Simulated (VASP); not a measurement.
# CrW2 (I4/mmm) in VASP: a series of runs

Runs on CrW2. Level: LDA. Tasks: single point, relaxation of cell and atoms.

All numbers are computed with VASP 6.6.1; they aren't measurements. Logs are shortened: lines on timing, memory, paths and dates and some standing lists are left out, and cuts for length are marked.

### Step 1. The cell of the first run

It takes space group I4/mmm (No. 139, tetragonal). The conventional cell has a = 3.037 Å, b = 3.037 Å, c = 9.087 Å, α = 90.00°, β = 90.00°, γ = 90.00°. Cr (site symmetry 4/mmm) has 10 W at 2.60 to 3.07 Å and 4 Cr at 3.04 Å within 3.4 Å. W (site symmetry 4mm) has 5 Cr at 2.60 to 3.07 Å and 9 W at 2.68 to 3.04 Å within 3.4 Å.

### Step 2. Single point, LDA

INCAR reads:

```
PREC = Accurate ; ENCUT = 520
EDIFF = 1E-7 ; ISMEAR = 0
SIGMA = 0.1 ; LREAL = False
LASPH = True ; NELM = 80
ALGO = Normal ; ISIF = 2
LWAVE = False ; LCHARG = False
GGA = CA ; NBANDS = 27
```

KPOINTS reads:

```
regular mesh
0
Gamma
  10 10 10
```

POSCAR reads:

```
CrW2
1.0
    3.0368329882      0.0000000000      0.0000000000
    0.0000000000      3.0368329882      0.0000000000
    1.5184164941      1.5184164941      4.5434762996
Cr W
1 2
Direct
    0.0000000000      0.0000000000      0.0000000000
    0.6617504083      0.6617504083      0.6764991834
    0.3382495917      0.3382495917      0.3235008166
```

Potentials or basis: VASP PAW LDA potentials, release 64 (Cr_pv, W_sv).

The run is started by

```sh
> cat potpaw_LDA.64/Cr_pv/POTCAR potpaw_LDA.64/W_sv/POTCAR > POTCAR
> mpirun -np 1 vasp_std > vasp.out
```

OUTCAR:

```text
PREC = Accurate
   ENCUT = 520
   EDIFF = 1E-7
   ISMEAR = 0
   LREAL = False
   LASPH = True
   NELM = 80
   ISIF = 2
   GGA = CA

 ion  position               nearest neighbor table
   1  0.000  0.000  0.000-   2 2.60   2 2.60   2 2.60   2 2.60   3 2.60   3 2.60   3 2.60   3 2.60
                             3 3.07   2 3.07
   2  0.662  0.662  0.676-   1 2.60   1 2.60   1 2.60   1 2.60   3 2.68   3 2.68   3 2.68   3 2.68
                             3 2.94   1 3.07
   3  0.338  0.338  0.324-   1 2.60   1 2.60   1 2.60   1 2.60   2 2.68   2 2.68   2 2.68   2 2.68
                             2 2.94   1 3.07

  LATTYP: Found a body centered tetragonal cell.
 ALAT       =     3.0368329882
 C/A-ratio  =     2.9922464075

  Lattice vectors:

 A1 = (   1.5184164941,  -1.5184164941,  -4.5434762996)
 A2 = (  -1.5184164941,   1.5184164941,  -4.5434762996)
 A3 = (   1.5184164941,   1.5184164941,   4.5434762996)

Analysis of symmetry for initial positions (statically):
=====================================================================
 Subroutine PRICEL returns:
 Original cell was already a primitive cell.

 Routine SETGRP: Setting up the symmetry group for a
 body centered tetragonal supercell.

 Subroutine GETGRP returns: Found 16 space group operations
 (whereof 16 operations were pure point group operations)
 out of a pool of 16 trial point group operations.

The static configuration has the point symmetry D_4h.

Analysis of symmetry for dynamics (positions and initial velocities):
=====================================================================
 Subroutine PRICEL returns:
 Original cell was already a primitive cell.

 Routine SETGRP: Setting up the symmetry group for a
 body centered tetragonal supercell.

 Subroutine GETGRP returns: Found 16 space group operations
 (whereof 16 operations were pure point group operations)
 out of a pool of 16 trial point group operations.

The dynamic configuration has the point symmetry D_4h.

 Subroutine INISYM returns: Found 16 space group operations
 (whereof 16 operations are pure point group operations),
 and found     1 'primitive' translations

----------------------------------------------------------------------------------------

                                     Primitive cell

  volume of cell :      41.9015

  direct lattice vectors                    reciprocal lattice vectors
     3.036832988  0.000000000  0.000000000     0.329290417  0.000000000 -0.110047894
     0.000000000  3.036832988  0.000000000     0.000000000  0.329290417 -0.110047894
     1.518416494  1.518416494  4.543476300     0.000000000  0.000000000  0.220095789

  length of vectors
     3.036832988  3.036832988  5.025371049     0.347192623  0.347192623  0.220095789

  position of ions in fractional coordinates (direct lattice)
     0.000000000  0.000000000  0.000000000
     0.661750408  0.661750408  0.676499183
     0.338249592  0.338249592  0.323500817

  ion indices of the primitive-cell ions
   primitive index   ion index
                 1           1
                 2           2
                 3           3

----------------------------------------------------------------------------------------

 KPOINTS: regular mesh

Automatic generation of k-mesh.
 Grid dimensions read from file:
 generate k-points for:   10   10   10

 Generating k-lattice:

  Cartesian coordinates                     Fractional coordinates (reciprocal lattice)
     0.032929042  0.000000000 -0.011004789     0.100000000  0.000000000 -0.000000000
     0.000000000  0.032929042 -0.011004789     0.000000000  0.100000000 -0.000000000
     0.000000000  0.000000000  0.022009579     0.000000000  0.000000000  0.100000000

  Length of vectors
     0.034719262  0.034719262  0.022009579

  Shift w.r.t. Gamma in fractional coordinates (k-lattice)
     0.000000000  0.000000000  0.000000000

 Subroutine IBZKPT returns following result:
 ===========================================

 Found    102 irreducible k-points:

 Following reciprocal coordinates:
            Coordinates               Weight
  0.000000  0.000000  0.000000      1.000000
  0.100000  0.000000 -0.000000      8.000000
  0.200000  0.000000 -0.000000      8.000000
  0.300000  0.000000  0.000000      8.000000
  0.400000  0.000000 -0.000000      8.000000
  0.500000  0.000000 -0.000000      4.000000
[... 16 lines left out ...]
  0.300000  0.300000  0.000000      8.000000
  0.400000  0.300000 -0.000000     16.000000
 [... further k-points ...]
   k-points           NKPTS =    102   k-points in BZ     NKDIM =    102   number of bands    NBANDS=     27
   number of dos      NEDOS =    301   number of ions     NIONS =      3
   total plane-waves  NPLWV =  23040
   dimension x,y,z NGX =    24 NGY =   24 NGZ =   40
   dimension x,y,z NGXF=    48 NGYF=   48 NGZF=   80
   ions per type =               1   2
   NGX,Y,Z   is equivalent  to a cutoff of  13.14, 13.14, 13.23 a.u.
   NGXF,Y,Z  is equivalent  to a cutoff of  26.28, 26.28, 26.47 a.u.
 SYSTEM =  unknown system
   PREC   = accura    normal or accurate (medium, high low for compatibility)
   ISTART =      0    job   : 0-new  1-cont  2-samecut
   ICHARG =      2    charge: 1-file 2-atom 10-const
   ISPIN  =      1    spin polarized calculation?
   LNONCOLLINEAR =      F non collinear calculations
   LSORBIT =      F    spin-orbit coupling
   LASPH  =      T    aspherical Exc in radial PAW
   ENCUT  =  520.0 eV  38.22 Ry    6.18 a.u.   5.65  5.65  9.34*2*pi/ulx,y,z
   NELM   =     80;   NELMIN=  2; NELMDL= -5     # of ELM steps
   EDIFF  = 0.1E-06   stopping-criterion for ELM
   LREAL  =      F    real-space projection
   EDIFFG = 0.1E-05   stopping-criterion for IOM
   NSW    =      0    number of steps for IOM
   IBRION =     -1    ionic relax: 0-MD 1-quasi-New 2-CG
   NFREE  =      0    steps in history (QN), initial steepest desc. (CG)
   ISIF   =      2    stress and relaxation
   ISYM   =      2    0-nonsym 1-usesym 2-fastsym
   POTIM  = 0.5000    time-step for ionic-motion
   TEBEG  =    0.0;   TEEND  =   0.0 temperature during run
   PSTRESS=    0.0 pullay stress
   NELECT =      40.0000    total number of electrons
   NUPDOWN=      -1.0000    fix difference up-down
   EMIN   =  10.00;   EMAX   =-10.00  energy-range for DOS
   EFERMI =   0.00;   METHOD = LEGACY
   ISMEAR =     0;   SIGMA  =   0.10  broadening in eV -4-tet -1-fermi 0-gaus
   EFERMI_NEDOS =   21; number of points for ismear=-14 and -15
   IALGO  =     38    algorithm
   IMIX   =      4    mixing-type and parameters
     AMIX     =   0.40;   BMIX     =  1.00
     AMIX_MAG =   1.60;   BMIX_MAG =  1.00
  volume/ion in A,a.u.               =      13.97        94.26
  Fermi-wavevector in a.u.,A,eV,Ry     =   1.611950  3.046143 35.353128  2.598382
  Thomas-Fermi vector in A             =   2.707258
   LORBIT       =      0    0 simple, 1 ext, 2 COOP (PROOUT), +10 PAW based schemes
   GGA     = CA    functional components
   LHFCALC =     F    Hartree Fock is set to
   AEXX    =    0.0000 exact exchange contribution
   IVDW    =     0    specifies the selected vdW correction
   LEPSILON=     F    determine dielectric tensor
   LRPA    =     F    only Hartree local field effects (RPA)
 non-spin polarized calculation
 Gauss-broadening in eV      SIGMA  =   0.10
  energy-cutoff  :      520.00
  volume of cell :       41.90
 maximum number of plane-waves:      1142
   NGX = 11   NGY = 11   NGZ = 19

 number of electron      39.9999992 magnetization

 Free energy of the ion-electron system (eV)
  ---------------------------------------------------
  ext. energy  EPLUGINS =         0.00000000
  ---------------------------------------------------
  free energy    TOTEN  =       -38.62353175 eV

  energy without entropy =      -38.61549555  energy(sigma->0) =      -38.61951365

 E-fermi :  11.5922     XC(G=0): -14.0528

 val. band max:       11.5466605924   @ k =  -0.2000   0.0000   0.1000
 cond. band min:      11.5964615217   @ k =   0.4000   0.0000  -0.0000
 fundamental gap:      0.0498009293
 Fermi energy:        11.5922374220

 k-point     1 :       0.0000    0.0000    0.0000
  band No.  band energies     occupation
      1     -61.9170      2.00000
      2     -61.7441      2.00000
      3     -31.2384      2.00000
      4     -31.2185      2.00000
      5     -31.2185      2.00000
      6     -26.8248      2.00000
[... 19 lines left out ...]
     26      13.6520      0.00000
     27      15.3080      0.00000

 k-point     2 :       0.1000    0.0000   -0.0000
  band No.  band energies     occupation
      1     -61.9113      2.00000
      2     -61.7467      2.00000
      3     -31.2390      2.00000
      4     -31.2289      2.00000
      5     -31.2166      2.00000
      6     -26.8151      2.00000
[... 19 lines left out ...]
     26      14.5579      0.00000
     27      15.7110      0.00000

 k-point     3 :       0.2000    0.0000   -0.0000
  band No.  band energies     occupation
      1     -61.8952      2.00000
      2     -61.7548      2.00000
      3     -31.2558      2.00000
      4     -31.2403      2.00000
      5     -31.2116      2.00000
      6     -26.8013      2.00000
[... 19 lines left out ...]
     26      15.4780      0.00000
     27      16.3419      0.00000

 k-point     4 :       0.3000    0.0000    0.0000
  band No.  band energies     occupation
      1     -61.8713      2.00000
      2     -61.7687      2.00000
      3     -31.2880      2.00000
      4     -31.2416      2.00000
      5     -31.2055      2.00000
      6     -26.8139      2.00000
[... 19 lines left out ...]
     26      16.0964      0.00000
     27      16.2920      0.00000
[... 516 lines left out ...]
      4     -31.2476      2.00000
      5     -31.2383      2.00000
      6     -26.8150      2.00000
[... 19 lines left out ...]
     26      13.8820      0.00000
     27      15.4020      0.00000

 k-point    23 :       0.3000    0.3000    0.0000
  band No.  band energies     occupation
      1     -61.8358      2.00000
      2     -61.7826      2.00000
      3     -31.2837      2.00000
      4     -31.2773      2.00000
      5     -31.2264      2.00000
      6     -26.7846      2.00000
[... 19 lines left out ...]
     26      15.5527      0.00000
     27      15.6072      0.00000

 k-point    24 :       0.4000    0.3000   -0.0000
  band No.  band energies     occupation
      1     -61.8171      2.00000
      2     -61.7930      2.00000
      3     -31.3088      2.00000
      4     -31.2781      2.00000
      5     -31.2220      2.00000
      6     -26.8170      2.00000
[... 19 lines left out ...]
     26      15.7175      0.00000
     27      16.8923      0.00000

 [... further k-points ...]

------------------------ aborting loop because EDIFF is reached ----------------------------------------

  FORCE on cell =-STRESS in cart. coord.  units (eV):
  Direction    XX          YY          ZZ          XY          YZ          ZX
  --------------------------------------------------------------------------------------
  -------------------------------------------------------------------------------------
  Total        0.3814551      0.3814551      0.3932419      0.0000000      0.0000000     -0.0000000
  in kB       14.5855883     14.5855883     15.0362770      0.0000000      0.0000000     -0.0000000
  external PRESSURE =      14.7358179 kB  Pullay stress =       0.0000000 kB

 VOLUME and BASIS-vectors are now :
 -----------------------------------------------------------------------------
  energy-cutoff  :      520.00
  volume of cell :       41.90
      direct lattice vectors                 reciprocal lattice vectors
     3.036832988  0.000000000  0.000000000     0.329290417  0.000000000 -0.110047894
     0.000000000  3.036832988  0.000000000     0.000000000  0.329290417 -0.110047894
     1.518416494  1.518416494  4.543476300     0.000000000  0.000000000  0.220095789

 POSITION                                       TOTAL-FORCE (eV/Angst)
 -----------------------------------------------------------------------------------
      0.00000      0.00000      0.00000         0.000000      0.000000      0.000000
      3.03683      3.03683      3.07366         0.000000      0.000000      0.052955
      1.51842      1.51842      1.46982        -0.000000     -0.000000     -0.052955
 -----------------------------------------------------------------------------------
    total drift:                                0.000000      0.000000      0.000000

  FREE ENERGIE OF THE ION-ELECTRON SYSTEM (eV)
  ---------------------------------------------------
  free  energy   TOTEN  =       -38.6235317541 eV

  energy  without entropy=      -38.6154955511  energy(sigma->0) =      -38.61951365
```

It took 44 s on 1 thread of Intel Xeon Platinum 8559C (Emerald Rapids), shared host; peak memory 0.22 GiB.

Results:

```yaml
Free_energy: -38.6235 eV
Pressure: 1.5 GPa
Largest_force: 0.053 eV/Å
Band_gap_on_the_k_mesh: zero (bands 20 and 21 overlap by 1.77 eV)
```

Forces on the atoms (eV/Å):
```
Cr   0.000  0.000  0.000
W    0.000  0.000  0.053
W    0.000  0.000 -0.053
```

Caveat: spin-orbit coupling is left out, which moves the levels of the heavy elements; the run has no spin polarisation. Spin polarisation is off, so any magnetic state and its effect on volume and gap are missing.

### Step 3. Relaxation of cell and atoms, LDA

INCAR reads:

```
ALGO = Fast ; EDIFF = 1E-6
EDIFFG = -0.005 ; ENCUT = 600
GGA = CA ; IBRION = 2
ISIF = 3 ; ISMEAR = 0
LASPH = T ; LCHARG = F
LREAL = F ; LWAVE = F
NELM = 80 ; NSW = 100
PREC = Accurate ; SIGMA = 0.1
```

KPOINTS reads:

```
k-points
0
Gamma
  10 10 10
```

POSCAR reads:

```
CrW2
1.0
    3.0326732695      0.0000000000      0.0000000000
    0.0000000000      3.0326732695      0.0000000000
    1.5163366348      1.5163366348      4.5552317678
Cr W
1 2
Direct
    0.0000000000      0.0000000000      0.0000000000
    0.6621683043      0.6621683043      0.6756633913
    0.3378316957      0.3378316957      0.3243366087
```

Potentials or basis: VASP PAW LDA potentials, release 64 (Cr_pv, W_sv).

The run is started by

```sh
> cat potpaw_LDA.64/Cr_pv/POTCAR potpaw_LDA.64/W_sv/POTCAR > POTCAR
> mpirun -np 1 vasp_std > vasp.out
```

It took 3 min on 1 thread of Intel Xeon Platinum 8559C (Emerald Rapids), shared host; peak memory 0.24 GiB.

Results (log left out):

```
Free energy                           : -38.6247 eV
Relaxed volume                        : 14.03 Å³/atom
Relaxed cell                          : a = 3.041 Å, b = 3.041 Å, c = 5.033 Å, α = 72.41°, β = 72.41°, γ = 90.00°
Space group after relaxing (to 0.1 Å) : I4/mmm (No. 139)
Energy gained by relaxing             : 0.8 meV/atom
Ionic steps                           : 5
Pressure after relaxing               : 0.0 GPa
Largest force after relaxing          : 0.004 eV/Å
Band gap on the k mesh                : zero (bands 20 and 21 overlap by 1.76 eV)
```

Forces on the atoms (eV/Å):
```
Cr   0.000  0.000  0.000
W    0.000  0.000  0.004
W    0.000  0.000 -0.004
```

Step by step:
```csv
step,energy change (eV),largest force (eV/Å),pressure (GPa),volume (Å³)
1,0.0000,0.1908,1.59,41.89
2,0.0087,0.1813,-4.92,42.74
3,-0.0021,0.0687,-0.44,42.15
4,-0.0022,0.0554,0.31,42.04
5,-0.0025,0.0042,0.00,42.09
```

Final structure:
```
Cr W
1.0
     3.04139    0.00000    0.00000
     0.00000    3.04139    0.00000
     1.52069    1.52069    4.55048
Cr W
1 2
Direct
  0.00000 0.00000 0.00000
  0.66163 0.66163 0.67674
  0.33837 0.33837 0.32326
```

Levels at points of the mesh, in eV from the Fermi level:
```tsv
k point	band 18	band 19	band 20	band 21	band 22	band 23
(0.00, 0.00, 0.00)	-1.08	-1.08	0.59	0.59	1.24	1.24
(0.50, 0.00, 0.00)	-1.62	-1.61	0.07	0.48	1.21	1.26
(0.50, 0.50, 0.00)	-2.04	-1.26	0.85	0.92	1.11	2.11
(0.00, 0.00, 0.50)	-0.97	-0.97	-0.73	-0.64	-0.55	0.62
```

Caveat: spin-orbit coupling is left out, which moves the levels of the heavy elements; the run has no spin polarisation. Spin polarisation is off, so any magnetic state and its effect on volume and gap are missing.
